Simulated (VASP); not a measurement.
Level of theory: PBE GGA, VASP's PBE PAW potentials (set 64) (plane waves; VASP).

The input files of a VASP run:

File POSCAR:
```
Si slab of Si/Ti
1
    7.6805940000     0.0000000000     0.0000000000
   -3.8402970000     6.6515890000     0.0000000000
    0.0000000000     0.0000000000    22.0550760000
Si
24
Direct
  0.3333330000   0.1666670000   0.3756000000
  0.0000000000   0.0000000000   0.3400580000
  0.1666670000   0.3333330000   0.5177710000
  0.3333330000   0.1666670000   0.4822290000
  0.0000000000   0.0000000000   0.6599420000
  0.1666670000   0.3333330000   0.6244000000
  0.3333330000   0.6666670000   0.3756000000
  0.0000000000   0.5000000000   0.3400580000
  0.1666670000   0.8333330000   0.5177710000
  0.3333330000   0.6666670000   0.4822290000
  0.0000000000   0.5000000000   0.6599420000
  0.1666670000   0.8333330000   0.6244000000
  0.8333330000   0.1666670000   0.3756000000
  0.5000000000   0.0000000000   0.3400580000
  0.6666670000   0.3333330000   0.5177710000
  0.8333330000   0.1666670000   0.4822290000
  0.5000000000   0.0000000000   0.6599420000
  0.6666670000   0.3333330000   0.6244000000
  0.8333330000   0.6666670000   0.3756000000
  0.5000000000   0.5000000000   0.3400580000
  0.6666670000   0.8333330000   0.5177710000
  0.8333330000   0.6666670000   0.4822290000
  0.5000000000   0.5000000000   0.6599420000
  0.6666670000   0.8333330000   0.6244000000
```

### KPOINTS
```
K-points
0
gamma
 4 4 1
```

INCAR:
```
# general
SYSTEM  = Si slab of Si/Ti
PREC    = Normal
ENCUT   = 350
LREAL   = Auto   # projection in real space or not
LASPH   = .TRUE.   # aspherical one-centre terms
SYMPREC = 1E-4

# electronic loop
EDIFF   = 1E-5
NELM    = 100   # most electronic steps
NELMIN  = 4
ALGO    = Normal

# smearing
ISMEAR  = 1   # Methfessel-Paxton
SIGMA   = 0.1

# functional
GGA     = PE

# ions
IBRION  = 2
NSW     = 70   # most ionic steps
ISIF    = 2
EDIFFG  = -0.03

# output
LWAVE   = .TRUE.
LCHARG  = .FALSE.

# other
LDIPOL  = .TRUE.
IDIPOL  = 3
DIPOL   = 0.5 0.5 0.5
```

POTCAR, in this order: Si (PBE.64 set). Program: vasp_std.

What VASP printed:

OUTCAR:
```
 ion  position               nearest neighbor table
   1  0.333  0.167  0.376-  20 2.35   2 2.35  14 2.35   4 2.35
   2  0.000  0.000  0.340-  19 2.35   1 2.35  13 2.35
   3  0.167  0.333  0.518-   4 2.35  10 2.35  16 2.35   6 2.35
   4  0.333  0.167  0.482-   3 2.35   9 2.35  15 2.35   1 2.35
   5  0.000  0.000  0.660-   6 2.35  24 2.35  12 2.35
   6  0.167  0.333  0.624-   5 2.35  23 2.35  11 2.35   3 2.35
   7  0.333  0.667  0.376-  14 2.35   8 2.35  20 2.35  10 2.35
   8  0.000  0.500  0.340-  13 2.35   7 2.35  19 2.35
   9  0.167  0.833  0.518-  10 2.35   4 2.35  22 2.35  12 2.35
  10  0.333  0.667  0.482-   9 2.35   3 2.35  21 2.35   7 2.35
  11  0.000  0.500  0.660-  12 2.35  18 2.35   6 2.35
  12  0.167  0.833  0.624-  11 2.35  17 2.35   5 2.35   9 2.35
  13  0.833  0.167  0.376-   8 2.35  14 2.35   2 2.35  16 2.35
  14  0.500  0.000  0.340-   7 2.35  13 2.35   1 2.35
  15  0.667  0.333  0.518-  16 2.35  22 2.35   4 2.35  18 2.35
  16  0.833  0.167  0.482-  15 2.35  21 2.35   3 2.35  13 2.35
  17  0.500  0.000  0.660-  18 2.35  12 2.35  24 2.35
  18  0.667  0.333  0.624-  17 2.35  11 2.35  23 2.35  15 2.35
  19  0.833  0.667  0.376-   2 2.35  20 2.35   8 2.35  22 2.35
  20  0.500  0.500  0.340-   1 2.35  19 2.35   7 2.35
  21  0.667  0.833  0.518-  22 2.35  16 2.35  10 2.35  24 2.35
  22  0.833  0.667  0.482-  21 2.35  15 2.35   9 2.35  19 2.35
  23  0.500  0.500  0.660-  24 2.35   6 2.35  18 2.35
  24  0.667  0.833  0.624-  23 2.35   5 2.35  17 2.35  21 2.35
  LATTYP: Found a hexagonal cell.
 ALAT       =     7.6805940000
 C/A-ratio  =     2.8715325924
 Subroutine PRICEL returns following result:
  LATTYP: Found a hexagonal cell.
 ALAT       =     3.8402970000
 C/A-ratio  =     5.7430651848
 Subroutine GETGRP returns: Found 12 space group operations
The static configuration has the point symmetry D_3d.
The dynamic configuration has the point symmetry D_3d.
 Subroutine INISYM returns: Found 12 space group operations
 Subroutine IBZKPT returns following result:
 Found      4 irreducible k-points:

 Following reciprocal coordinates:
...
```

File OSZICAR:
```
       N       E                     dE             d eps       ncg     rms          rms(c)
DAV:   1     0.405771449578E+03    0.40577E+03   -0.26035E+04   488   0.860E+02
DAV:   2    -0.815391548395E+02   -0.48731E+03   -0.47412E+03   664   0.180E+02
DAV:   3    -0.121555476398E+03   -0.40016E+02   -0.38960E+02   595   0.520E+01
DAV:   4    -0.123100483323E+03   -0.15450E+01   -0.15311E+01   736   0.118E+01
DAV:   5    -0.123154772739E+03   -0.54289E-01   -0.54230E-01   736   0.207E+00    0.160E+01
DAV:   6    -0.121064144636E+03    0.20906E+01   -0.26974E+00   571   0.390E+00    0.950E+00
DAV:   7    -0.120329053007E+03    0.73509E+00   -0.23718E+00   568   0.400E+00    0.140E+00
DAV:   8    -0.120332020791E+03   -0.29678E-02   -0.17425E-01   696   0.139E+00    0.662E-01
DAV:   9    -0.120330021076E+03    0.19997E-02   -0.29404E-02   584   0.506E-01    0.276E-01
DAV:  10    -0.120329378990E+03    0.64209E-03   -0.35018E-03   696   0.180E-01    0.167E-01
DAV:  11    -0.120328427635E+03    0.95136E-03   -0.21530E-03   600   0.113E-01    0.570E-02
DAV:  12    -0.120328315127E+03    0.11251E-03   -0.56817E-04   600   0.523E-02    0.403E-02
DAV:  13    -0.120328489703E+03   -0.17458E-03   -0.91940E-04   536   0.735E-02    0.291E-02
DAV:  14    -0.120328644314E+03   -0.15461E-03   -0.86721E-05   616   0.323E-02    0.212E-02
DAV:  15    -0.120328877041E+03   -0.23273E-03   -0.48447E-05   480   0.221E-02    0.132E-02
DAV:  16    -0.120329004071E+03   -0.12703E-03   -0.57866E-05   416   0.149E-02    0.110E-02
DAV:  17    -0.120329175739E+03   -0.17167E-03   -0.20692E-05   400   0.921E-03    0.434E-03
DAV:  18    -0.120329333351E+03   -0.15761E-03   -0.92513E-06   376   0.886E-03    0.610E-03
DAV:  19    -0.120329441791E+03   -0.10844E-03   -0.10157E-05   376   0.546E-03    0.176E-03
DAV:  20    -0.120329469420E+03   -0.27629E-04   -0.11656E-06   336   0.325E-03    0.161E-03
DAV:  21    -0.120329479005E+03   -0.95850E-05   -0.73199E-07   320   0.185E-03
   1 F= -.12032948E+03 E0= -.12033662E+03  d E =-.120329E+03
       N       E                     dE             d eps       ncg     rms          rms(c)
DAV:   1    -0.120530637135E+03   -0.20117E+00   -0.41245E+00   498   0.619E+00    0.835E-01
DAV:   2    -0.120552877672E+03   -0.22241E-01   -0.28033E-01   624   0.161E+00    0.342E-01
DAV:   3    -0.120552255044E+03    0.62263E-03   -0.17334E-02   664   0.401E-01    0.208E-01
DAV:   4    -0.120551985272E+03    0.26977E-03   -0.14039E-03   632   0.127E-01    0.960E-02
DAV:   5    -0.120552076494E+03   -0.91223E-04   -0.50370E-04   640   0.680E-02    0.211E-02
DAV:   6    -0.120552070133E+03    0.63610E-05   -0.67187E-05   544   0.273E-02
   2 F= -.12055207E+03 E0= -.12055721E+03  d E =-.222591E+00
       N       E                     dE             d eps       ncg     rms          rms(c)
DAV:   1    -0.120564721411E+03   -0.12645E-01   -0.36326E-01   493   0.183E+00    0.246E-01
DAV:   2    -0.120566556146E+03   -0.18347E-02   -0.24427E-02   624   0.474E-01    0.942E-02
DAV:   3    -0.120566582701E+03   -0.26556E-04   -0.14955E-03   691   0.117E-01    0.566E-02
DAV:   4    -0.120566595024E+03   -0.12323E-04   -0.88200E-05   616   0.338E-02    0.256E-02
DAV:   5    -0.120566620019E+03   -0.24995E-04   -0.32253E-05   467   0.179E-02    0.501E-03
DAV:   6    -0.120566626805E+03   -0.67862E-05   -0.45812E-06   328   0.786E-03
   3 F= -.12056663E+03 E0= -.12057075E+03  d E =-.237148E+00
       N       E                     dE             d eps       ncg     rms          rms(c)
DAV:   1    -0.120566844435E+03   -0.22442E-03   -0.75101E-03   503   0.262E-01    0.345E-02
DAV:   2    -0.120566885365E+03   -0.40930E-04   -0.49980E-04   624   0.680E-02    0.132E-02
DAV:   3    -0.120566890098E+03   -0.47332E-05   -0.26081E-05   424   0.168E-02    0.768E-03
DAV:   4    -0.120566896553E+03   -0.64553E-05   -0.50237E-06   312   0.840E-03
   4 F= -.12056690E+03 E0= -.12057087E+03  d E =-.237418E+00
       N       E                     dE             d eps       ncg     rms          rms(c)
DAV:   1    -0.120579583585E+03   -0.12693E-01   -0.13911E-01   541   0.129E+00    0.201E-01
DAV:   2    -0.120579994041E+03   -0.41046E-03   -0.11533E-02   656   0.330E-01    0.821E-02
DAV:   3    -0.120580003328E+03   -0.92864E-05   -0.60692E-04   590   0.824E-02    0.409E-02
DAV:   4    -0.120579987330E+03    0.15998E-04   -0.65876E-05   584   0.259E-02    0.194E-02
DAV:   5    -0.120579985429E+03    0.19010E-05   -0.14417E-05   369   0.155E-02
   5 F= -.12057999E+03 E0= -.12058431E+03  d E =-.130889E-01
       N       E                     dE             d eps       ncg     rms          rms(c)
DAV:   1    -0.120582046792E+03   -0.20595E-02   -0.13749E-01   556   0.128E+00    0.202E-01
DAV:   2    -0.120582483010E+03   -0.43622E-03   -0.11504E-02   656   0.329E-01    0.804E-02
DAV:   3    -0.120582492336E+03   -0.93258E-05   -0.58639E-04   590   0.808E-02    0.408E-02
DAV:   4    -0.120582475662E+03    0.16673E-04   -0.63200E-05   584   0.253E-02    0.194E-02
DAV:   5    -0.120582473610E+03    0.20520E-05   -0.14941E-05   369   0.155E-02
   6 F= -.12058247E+03 E0= -.12058709E+03  d E =-.155771E-01
       N       E                     dE             d eps       ncg     rms          rms(c)
DAV:   1    -0.120582881160E+03   -0.40550E-03   -0.10768E-02   525   0.360E-01    0.566E-02
DAV:   2    -0.120582912569E+03   -0.31409E-04   -0.87093E-04   656   0.912E-02    0.235E-02
DAV:   3    -0.120582912934E+03   -0.36529E-06   -0.47494E-05   488   0.233E-02    0.113E-02
DAV:   4    -0.120582912014E+03    0.92033E-06   -0.52643E-06   342   0.895E-03
   7 F= -.12058291E+03 E0= -.12058745E+03  d E =-.160155E-01
       N       E                     dE             d eps       ncg     rms          rms(c)
DAV:   1    -0.120583553979E+03   -0.64105E-03   -0.11957E-02   488   0.299E-01    0.330E-02
DAV:   2    -0.120583616899E+03   -0.62920E-04   -0.72674E-04   592   0.884E-02    0.170E-02
DAV:   3    -0.120583613538E+03    0.33612E-05   -0.31933E-05   457   0.205E-02    0.130E-02
DAV:   4    -0.120583612481E+03    0.10568E-05   -0.80934E-06   274   0.963E-03
   8 F= -.12058361E+03 E0= -.12058808E+03  d E =-.700467E-03
       N       E                     dE             d eps       ncg     rms          rms(c)
DAV:   1    -0.120584568522E+03   -0.95498E-03   -0.10718E-01   488   0.897E-01    0.102E-01
DAV:   2    -0.120585147729E+03   -0.57921E-03   -0.65716E-03   592   0.265E-01    0.507E-02
DAV:   3    -0.120585119052E+03    0.28678E-04   -0.32091E-04   686   0.623E-02    0.407E-02
DAV:   4    -0.120585113326E+03    0.57256E-05   -0.42605E-05   536   0.197E-02
   9 F= -.12058511E+03 E0= -.12058938E+03  d E =-.220131E-02
```

OUTCAR:
```
------------------------ aborting loop because EDIFF is reached ----------------------------------------
  FORCE on cell =-STRESS in cart. coord.  units (eV):
  Direction    XX          YY          ZZ          XY          YZ          ZX
  --------------------------------------------------------------------------------------
  Total        4.2246445      4.2246439      0.4325974     -0.0000000      0.0000000      0.0000000
  in kB        6.0071985      6.0071975      0.6151282     -0.0000000      0.0000000      0.0000000
  external PRESSURE =       4.2098414 kB  Pullay stress =       0.0000000 kB
  volume of cell :     1126.75
      direct lattice vectors                 reciprocal lattice vectors
     7.680594000  0.000000000  0.000000000     0.130198263  0.075170008  0.000000000
    -3.840297000  6.651589000  0.000000000     0.000000000  0.150340016  0.000000000
     0.000000000  0.000000000 22.055076000     0.000000000  0.000000000  0.045341036
 POSITION                                       TOTAL-FORCE (eV/Angst)
 -----------------------------------------------------------------------------------
      1.92014      1.10860      8.21682         0.000000      0.000000     -0.005811
     -0.00000      0.00000      7.52156         0.000000     -0.000000     -0.022859
      0.00000      2.21719     11.41011         0.000000      0.000000      0.002867
      1.92014      1.10860     10.64497        -0.000000     -0.000000     -0.002867
      0.00000      0.00000     14.53351         0.000000      0.000000      0.022859
      0.00000      2.21719     13.83826        -0.000000      0.000000      0.005811
     -0.00000      4.43439      8.21682         0.000000     -0.000000     -0.005811
     -1.92015      3.32579      7.52156         0.000000     -0.000000     -0.022859
     -1.92014      5.54299     11.41011         0.000000      0.000000      0.002867
     -0.00000      4.43439     10.64497        -0.000000     -0.000000     -0.002867
      5.76045      3.32579     14.53351        -0.000000      0.000000      0.022859
     -1.92014      5.54299     13.83826        -0.000000     -0.000000      0.005811
      5.76044      1.10860      8.21682        -0.000000     -0.000000     -0.005811
      3.84030      0.00000      7.52156        -0.000000     -0.000000     -0.022859
      3.84030      2.21719     11.41011         0.000000      0.000000      0.002867
      5.76044      1.10860     10.64497        -0.000000     -0.000000     -0.002867
      3.84030      0.00000     14.53351        -0.000000      0.000000      0.022859
      3.84030      2.21719     13.83826        -0.000000      0.000000      0.005811
      3.84029      4.43439      8.21682         0.000000     -0.000000     -0.005811
      1.92015      3.32579      7.52156        -0.000000     -0.000000     -0.022859
      1.92015      5.54299     11.41011         0.000000      0.000000      0.002867
      3.84029      4.43439     10.64497        -0.000000     -0.000000     -0.002867
      1.92015      3.32579     14.53351        -0.000000      0.000000      0.022859
      1.92015      5.54299     13.83826        -0.000000      0.000000      0.005811
 -----------------------------------------------------------------------------------
    total drift:                               -0.000000     -0.000000      0.000000
  FREE ENERGIE OF THE ION-ELECTRON SYSTEM (eV)
  ---------------------------------------------------
  free  energy   TOTEN  =      -120.5851133260 eV

  energy  without entropy=     -120.5979243703  energy(sigma->0) =     -120.58938367

 reached required accuracy - stopping structural energy minimisation
```
(Selected blocks of OUTCAR.)

**CONTCAR**
```
Si slab of Si/Ti
   1.00000000000000
     7.6805940000000001    0.0000000000000000    0.0000000000000000
    -3.8402970000000001    6.6515890000000004    0.0000000000000000
     0.0000000000000000    0.0000000000000000   22.0550759999999997
  Si
    24
Direct
     0.3333330000000032    0.1666669999999968    0.3725590607764432
     0.0000000000000000    0.0000000000000000    0.3410355249541852
     0.1666669999999968    0.3333330000000032    0.5173461236291084
     0.3333330000000032    0.1666669999999968    0.4826538763708915
     0.0000000000000000    0.0000000000000000    0.6589644750458146
     0.1666669999999968    0.3333330000000032    0.6274409392235569
     0.3333330000000032    0.6666669999999968    0.3725590607764432
     0.0000000000000000    0.5000000000000000    0.3410355249541852
     0.1666669999999968    0.8333330000000032    0.5173461236291084
     0.3333330000000032    0.6666669999999968    0.4826538763708915
     1.0000000000000000    0.5000000000000000    0.6589644750458146
     0.1666669999999968    0.8333330000000032    0.6274409392235569
     0.8333330000000032    0.1666669999999968    0.3725590607764432
     0.5000000000000000    0.0000000000000000    0.3410355249541852
     0.6666669999999968    0.3333330000000032    0.5173461236291084
     0.8333330000000032    0.1666669999999968    0.4826538763708915
     0.5000000000000000    0.0000000000000000    0.6589644750458146
     0.6666669999999968    0.3333330000000032    0.6274409392235569
     0.8333330000000032    0.6666669999999968    0.3725590607764432
     0.5000000000000000    0.5000000000000000    0.3410355249541852
     0.6666669999999968    0.8333330000000032    0.5173461236291084
     0.8333330000000032    0.6666669999999968    0.4826538763708915
     0.5000000000000000    0.5000000000000000    0.6589644750458146
     0.6666669999999968    0.8333330000000032    0.6274409392235569
```

OUTCAR:
```
 val. band max:       -0.3756469935   @ k =   0.2500   0.2500   0.0000

 cond. band min:      -0.2479615067   @ k =   0.5000   0.0000   0.0000


 Fermi energy:        -0.3011345080

 k-point     1 :       0.0000    0.0000    0.0000
  band No.  band energies     occupation
      1     -11.9376      2.00000
      2     -11.2357      2.00000
      3     -10.3556      2.00000
      4      -9.6892      2.00000
      5      -9.6892      2.00000
      6      -9.6891      2.00000
      7      -9.2159      2.00000
      8      -9.2158      2.00000
      9      -9.2158      2.00000
     10      -8.4333      2.00000
     11      -8.4333      2.00000
     12      -8.4333      2.00000
     13      -7.3858      2.00000
     14      -7.3858      2.00000
     15      -7.3858      2.00000
     16      -7.0316      2.00000
     17      -7.0315      2.00000
     18      -7.0315      2.00000
     19      -6.8736      2.00000
     20      -6.8736      2.00000
     21      -6.8735      2.00000
     22      -6.0586      2.00000
     23      -3.8534      2.00000
     24      -3.3502      2.00000
     25      -3.3502      2.00000
     26      -3.3502      2.00000
     27      -2.9635      2.00000
     28      -2.9635      2.00000
     29      -2.9635      2.00000
     30      -2.9344      2.00000
     31      -2.9344      2.00000
     32      -2.9344      2.00000
     33      -2.4451      2.00000
     34      -2.4450      2.00000
     35      -2.4450      2.00000
     36      -1.8428      2.00000
     37      -1.8428      2.00000
     38      -1.8428      2.00000
     39      -1.3482      2.00000
     40      -1.3482      2.00000
     41      -1.0059      2.00000
     42      -1.0058      2.00000
     43      -0.9395      2.00000
     44      -0.7693      2.00000
     45      -0.7693      2.00000
     46      -0.7693      2.00000
     47      -0.5687      2.00102
     48      -0.5687      2.00102
     49      -0.1915     -0.06486
     50      -0.1915     -0.06486
     51      -0.1915     -0.06490
...
```

The cell is a thin slab with vacuum, cut from Si (diamond) perpendicular to the cubic body diagonal. Both faces are bare, so each surface atom has a dangling bond. The run has no spin polarisation, and the symmetry of the starting structure keeps the surfaces from reconstructing, as real ones do. The bands next to the Fermi energy come from the dangling bonds, so the printed band edges don't give the gap of bulk silicon or of a real, reconstructed surface.
